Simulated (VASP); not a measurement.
OSZICAR of a VASP run on Te2Mo (space group P6_3/mmc):

OSZICAR:
```
...
DAV:   8    -0.410345514654E+02    0.32946E-03   -0.27398E-03    84   0.148E-01    0.165E-01
DAV:   9    -0.410345579434E+02   -0.64780E-05   -0.20614E-04    84   0.456E-02    0.106E-01
DAV:  10    -0.410345691568E+02   -0.11213E-04   -0.23547E-04    84   0.399E-02    0.576E-02
DAV:  11    -0.410345546667E+02    0.14490E-04   -0.59885E-05    68   0.202E-02    0.617E-02
DAV:  12    -0.410345557727E+02   -0.11061E-05   -0.12896E-06    39   0.459E-03    0.440E-02
DAV:  13    -0.410345553138E+02    0.45891E-06   -0.10200E-06    31   0.314E-03
  14 F= -.41034555E+02 E0= -.41034555E+02  d E =-.159865E+00
       N       E                     dE             d eps       ncg     rms          rms(c)
DAV:   1    -0.410482404406E+02   -0.13685E-01   -0.30146E-01    69   0.375E+00    0.832E-01
DAV:   2    -0.410536231454E+02   -0.53827E-02   -0.30730E-01    92   0.193E+00    0.103E+00
DAV:   3    -0.410370490685E+02    0.16574E-01   -0.19732E-01    76   0.111E+00    0.495E-01
DAV:   4    -0.410370312820E+02    0.17786E-04   -0.40905E-03    76   0.263E-01    0.175E-01
DAV:   5    -0.410364027120E+02    0.62857E-03   -0.37840E-03    84   0.223E-01    0.989E-02
DAV:   6    -0.410363258154E+02    0.76897E-04   -0.14149E-04    76   0.622E-02    0.215E-02
DAV:   7    -0.410363116809E+02    0.14134E-04   -0.78973E-06    61   0.107E-02    0.108E-02
DAV:   8    -0.410363086991E+02    0.29818E-05   -0.11263E-06    31   0.469E-03    0.748E-03
DAV:   9    -0.410363089153E+02   -0.21620E-06   -0.37664E-07    31   0.227E-03
  15 F= -.41036309E+02 E0= -.41036309E+02  d E =-.161618E+00
       N       E                     dE             d eps       ncg     rms          rms(c)
DAV:   1    -0.411186785780E+02   -0.82370E-01   -0.14973E+00    62   0.833E+00    0.202E+00
DAV:   2    -0.411551643939E+02   -0.36486E-01   -0.17728E+00    92   0.426E+00    0.263E+00
DAV:   3    -0.410673451776E+02    0.87819E-01   -0.11400E+00    84   0.264E+00    0.118E+00
DAV:   4    -0.410674072419E+02   -0.62064E-04   -0.20744E-02    77   0.584E-01    0.455E-01
DAV:   5    -0.410637860587E+02    0.36212E-02   -0.23251E-02    84   0.552E-01    0.108E-01
DAV:   6    -0.410637678670E+02    0.18192E-04   -0.51919E-04    62   0.124E-01    0.735E-02
DAV:   7    -0.410637911534E+02   -0.23286E-04   -0.86387E-05    84   0.359E-02    0.339E-02
DAV:   8    -0.410637858195E+02    0.53339E-05   -0.70253E-05    84   0.298E-02    0.170E-02
DAV:   9    -0.410637839591E+02    0.18603E-05   -0.12214E-06    38   0.473E-03    0.133E-02
DAV:  10    -0.410637834703E+02    0.48883E-06   -0.40346E-07    31   0.302E-03
  16 F= -.41063783E+02 E0= -.41063783E+02  d E =-.274746E-01
       N       E                     dE             d eps       ncg     rms          rms(c)
DAV:   1    -0.410719402574E+02   -0.81563E-02   -0.16560E-01    62   0.276E+00    0.685E-01
DAV:   2    -0.410778127289E+02   -0.58725E-02   -0.23795E-01    84   0.152E+00    0.911E-01
DAV:   3    -0.410657757485E+02    0.12037E-01   -0.12313E-01    76   0.910E-01    0.389E-01
DAV:   4    -0.410660091353E+02   -0.23339E-03   -0.28500E-03    77   0.198E-01    0.144E-01
DAV:   5    -0.410656801298E+02    0.32901E-03   -0.23030E-03    84   0.176E-01    0.350E-02
DAV:   6    -0.410656824952E+02   -0.23653E-05   -0.62655E-05    62   0.403E-02    0.202E-02
DAV:   7    -0.410656852069E+02   -0.27118E-05   -0.34642E-06    60   0.992E-03    0.898E-03
DAV:   8    -0.410656865034E+02   -0.12964E-05   -0.17829E-06    31   0.584E-03    0.423E-03
DAV:   9    -0.410656862012E+02    0.30220E-06   -0.20358E-07    31   0.173E-03
  17 F= -.41065686E+02 E0= -.41065686E+02  d E =-.293773E-01
       N       E                     dE             d eps       ncg     rms          rms(c)
DAV:   1    -0.410683699638E+02   -0.26835E-02   -0.40627E-02    62   0.116E+00    0.261E-01
DAV:   2    -0.410686380494E+02   -0.26809E-03   -0.19808E-02    84   0.394E-01    0.275E-01
DAV:   3    -0.410678076796E+02    0.83037E-03   -0.10421E-02    76   0.286E-01    0.865E-02
DAV:   4    -0.410677074396E+02    0.10024E-03   -0.64728E-04    76   0.885E-02    0.612E-02
DAV:   5    -0.410677037146E+02    0.37249E-05   -0.28712E-05    76   0.193E-02    0.511E-02
DAV:   6    -0.410676989887E+02    0.47259E-05   -0.12437E-05    69   0.111E-02    0.359E-02
DAV:   7    -0.410676962841E+02    0.27046E-05   -0.31231E-06    39   0.841E-03    0.255E-02
DAV:   8    -0.410676961479E+02    0.13626E-06   -0.26390E-07    31   0.258E-03
  18 F= -.41067696E+02 E0= -.41067696E+02  d E =-.200995E-02
       N       E                     dE             d eps       ncg     rms          rms(c)
DAV:   1    -0.410746371344E+02   -0.69409E-02   -0.25824E-01    62   0.292E+00    0.664E-01
DAV:   2    -0.410768134978E+02   -0.21764E-02   -0.13881E-01    84   0.103E+00    0.725E-01
DAV:   3    -0.410707681140E+02    0.60454E-02   -0.69446E-02    76   0.743E-01    0.213E-01
DAV:   4    -0.410703146918E+02    0.45342E-03   -0.33868E-03    69   0.214E-01    0.158E-01
DAV:   5    -0.410702923888E+02    0.22303E-04   -0.21670E-04    76   0.508E-02    0.133E-01
DAV:   6    -0.410702772089E+02    0.15180E-04   -0.42537E-05    69   0.213E-02    0.941E-02
DAV:   7    -0.410702661369E+02    0.11072E-04   -0.20463E-05    77   0.207E-02    0.588E-02
DAV:   8    -0.410702655334E+02    0.60350E-06   -0.11554E-06    31   0.509E-03
  19 F= -.41070266E+02 E0= -.41070266E+02  d E =-.457933E-02
       N       E                     dE             d eps       ncg     rms          rms(c)
DAV:   1    -0.410705870873E+02   -0.32095E-03   -0.13677E-02    62   0.672E-01    0.140E-01
DAV:   2    -0.410707116800E+02   -0.12459E-03   -0.72904E-03    84   0.237E-01    0.177E-01
DAV:   3    -0.410703913926E+02    0.32029E-03   -0.33909E-03    76   0.162E-01    0.368E-02
DAV:   4    -0.410703608194E+02    0.30573E-04   -0.14448E-04    69   0.474E-02    0.416E-02
DAV:   5    -0.410703576014E+02    0.32180E-05   -0.62849E-06    53   0.940E-03    0.358E-02
DAV:   6    -0.410703552000E+02    0.24015E-05   -0.14973E-06    31   0.423E-03    0.280E-02
DAV:   7    -0.410703533455E+02    0.18545E-05   -0.75268E-07    31   0.439E-03    0.175E-02
DAV:   8    -0.410703532361E+02    0.10941E-06   -0.19266E-07    31   0.201E-03
  20 F= -.41070353E+02 E0= -.41070353E+02  d E =-.466703E-02
       N       E                     dE             d eps       ncg     rms          rms(c)
DAV:   1    -0.410854960116E+02   -0.15143E-01   -0.27840E-01    70   0.339E+00    0.957E-01
DAV:   2    -0.411101857558E+02   -0.24690E-01   -0.74404E-01    84   0.264E+00    0.156E+00
DAV:   3    -0.410714839757E+02    0.38702E-01   -0.26108E-01    84   0.145E+00    0.381E-01
DAV:   4    -0.410716831912E+02   -0.19922E-03   -0.82346E-03    76   0.284E-01    0.116E-01
DAV:   5    -0.410714770144E+02    0.20618E-03   -0.14450E-03    76   0.191E-01    0.825E-02
DAV:   6    -0.410714953104E+02   -0.18296E-04   -0.28173E-05    77   0.238E-02    0.717E-02
DAV:   7    -0.410715166012E+02   -0.21291E-04   -0.65570E-05    84   0.258E-02    0.349E-02
DAV:   8    -0.410715176517E+02   -0.10506E-05   -0.11160E-05    61   0.109E-02    0.310E-02
DAV:   9    -0.410715185667E+02   -0.91500E-06   -0.35057E-07    31   0.276E-03
  21 F= -.41071519E+02 E0= -.41071519E+02  d E =-.116533E-02
       N       E                     dE             d eps       ncg     rms          rms(c)
DAV:   1    -0.410717027029E+02   -0.18505E-03   -0.35132E-03    70   0.383E-01    0.106E-01
DAV:   2    -0.410719883108E+02   -0.28561E-03   -0.90806E-03    84   0.292E-01    0.187E-01
DAV:   3    -0.410715145501E+02    0.47376E-03   -0.36165E-03    92   0.161E-01    0.338E-02
DAV:   4    -0.410715164231E+02   -0.18730E-05   -0.93872E-05    68   0.296E-02    0.162E-02
DAV:   5    -0.410715168000E+02   -0.37686E-06   -0.22781E-05    76   0.208E-02    0.151E-02
DAV:   6    -0.410715189061E+02   -0.21061E-05   -0.44368E-07    31   0.349E-03    0.115E-02
DAV:   7    -0.410715210983E+02   -0.21922E-05   -0.49952E-07    31   0.321E-03    0.528E-03
DAV:   8    -0.410715212923E+02   -0.19401E-06   -0.67126E-08    31   0.136E-03
  22 F= -.41071521E+02 E0= -.41071521E+02  d E =-.116806E-02
       N       E                     dE             d eps       ncg     rms          rms(c)
DAV:   1    -0.410720904737E+02   -0.56938E-03   -0.14137E-02    69   0.783E-01    0.109E-01
DAV:   2    -0.410718723289E+02    0.21814E-03   -0.68789E-04    76   0.119E-01    0.507E-02
DAV:   3    -0.410718948063E+02   -0.22477E-04   -0.52147E-04    85   0.840E-02    0.609E-02
DAV:   4    -0.410718703030E+02    0.24503E-04   -0.23521E-04    76   0.430E-02    0.198E-02
DAV:   5    -0.410718795745E+02   -0.92714E-05   -0.29022E-05    76   0.192E-02    0.151E-02
DAV:   6    -0.410718809901E+02   -0.14157E-05   -0.63062E-06    53   0.685E-03    0.139E-02
DAV:   7    -0.410718821673E+02   -0.11772E-05   -0.22429E-07    31   0.239E-03    0.596E-03
DAV:   8    -0.410718826391E+02   -0.47176E-06   -0.84060E-08    31   0.112E-03
  23 F= -.41071883E+02 E0= -.41071883E+02  d E =-.361347E-03
       N       E                     dE             d eps       ncg     rms          rms(c)
DAV:   1    -0.410719388032E+02   -0.56636E-04   -0.15891E-03    62   0.263E-01    0.366E-02
DAV:   2    -0.410719051573E+02    0.33646E-04   -0.85413E-05    76   0.407E-02    0.173E-02
DAV:   3    -0.410719128067E+02   -0.76494E-05   -0.59615E-05    77   0.281E-02    0.205E-02
DAV:   4    -0.410719123341E+02    0.47262E-06   -0.28203E-05    68   0.148E-02    0.644E-03
DAV:   5    -0.410719156285E+02   -0.32944E-05   -0.29996E-06    39   0.644E-03    0.561E-03
DAV:   6    -0.410719161548E+02   -0.52635E-06   -0.68894E-07    31   0.270E-03
  24 F= -.41071916E+02 E0= -.41071916E+02  d E =-.394863E-03
```

Question: Which electronic solver shows in the log?

Answer: It is blocked Davidson (ALGO = Normal, or the opening steps of other solvers). The INCAR had ALGO = Normal.

Question: Can the final energy be trusted as converged?

Answer: No. Self-consistency and the force threshold were reached, but a single k-point and a 180 eV cut-off are too coarse for a converged energy or cell. The run stopped with EDIFF = 1E-6, NELM = 100, NSW = 50 and EDIFFG = -0.01 after 24 ionic steps (PBE GGA, plane waves, VASP's PBE PAW potentials (set 64)). At this cut-off the stress carries a Pulay error, which pulls relaxed volumes low. Energy and stress use the plane-wave basis of the starting cell.

The structure comes from a computed database's Te2Mo entry; how it stands against other phases isn't given here. This run relaxes it. Symmetry was kept, so distortions that lower it aren't found. The k-mesh is coarse (spacing up to 2.13 per Å, 2π included), so the numbers can't be taken as converged in it. The run is one of a series of settings (EDIFFG = -0.01, ENCUT = 180, IBRION = 2, ISIF = 3, NSW = 50, KPOINTS 1×1×1 Γ-centred mesh shifted by (0.5, 0.5, 0.5) against the base run), some of them coarse on purpose.
